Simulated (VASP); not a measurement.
Write the native input for VASP 6.6.1 that does the following.

```
Task                   : relaxation of cell and atoms
Functional             : PBE
Potentials or basis    : VASP PAW PBE potentials, release 64 (In_d, Pt)
Cutoff                 : 600 eV
k mesh                 : 6 × 6 × 6
Occupations            : gaussian, width 0.1 eV
Spin                   : no spin polarisation
Dipole correction      : no
Further INCAR settings : ALGO = Normal; EDIFF = 1e-06; IBRION = 2; EDIFFG = -0.04; NSW = 90; ISIF = 3
```

The structure of InPt2 lies in POSCAR:

```
InPt2
1.0
    0.0000000000      2.8585970500      2.8585970500
    2.8585970500      0.0000000000      2.8585970500
    2.8585970500      2.8585970500      0.0000000000
In Pt
1 2
Direct
    0.0000000000      0.0000000000      0.0000000000
    0.2500000000      0.2500000000      0.2500000000
    0.7500000000      0.7500000000      0.7500000000
```

The cell was built by a generator and needn't be a form met in nature.

The cell isn't the ideal one: species swapped into the TiH2 type (Fm-3m, No. 225).

The input as run:

INCAR

```
SYSTEM = InPt2
PREC = Accurate
ENCUT = 600
EDIFF = 1E-6
ISMEAR = 0
SIGMA = 0.1
LREAL = .False.
LASPH = .True.
NELM = 80
ALGO = Normal
ISIF = 3
LWAVE = .False.
LCHARG = .False.
GGA = PE
IBRION = 2
NSW = 90
EDIFFG = -0.04
```

KPOINTS

```
regular mesh
0
Gamma
  6 6 6
  0 0 0
```

Potentials or basis: VASP PAW PBE potentials, release 64 (In_d, Pt).

Launch:

```sh
$ cat potpaw_PBE.64/In_d/POTCAR potpaw_PBE.64/Pt/POTCAR > POTCAR
$ mpirun -np 1 vasp_std > vasp.out
```

It gave:

| Quantity | Value |
| --- | --- |
| Relaxed volume | 19.91 Å³/atom |
| Relaxed cell | a = 4.388 Å, b = 4.388 Å, c = 4.388 Å, α = 60.00°, β = 60.00°, γ = 60.00° |
| Space group after relaxing (to 0.05 Å) | Fm-3m (No. 225) |
| Energy gained by relaxing | 648.7 meV/atom |
| Ionic steps | 5 |
| Pressure after relaxing | 0.1 GPa |
| Band gap on the k mesh | none (metal or under the smearing width) |

Caveat: the volume moved by over 15 % at a fixed basis, so the end points are rough.

Run time: 44 s on 1 thread of Intel(R) Xeon(R) Platinum 8488C (Sapphire Rapids), with other jobs on the host, peak memory 0.19 GiB.
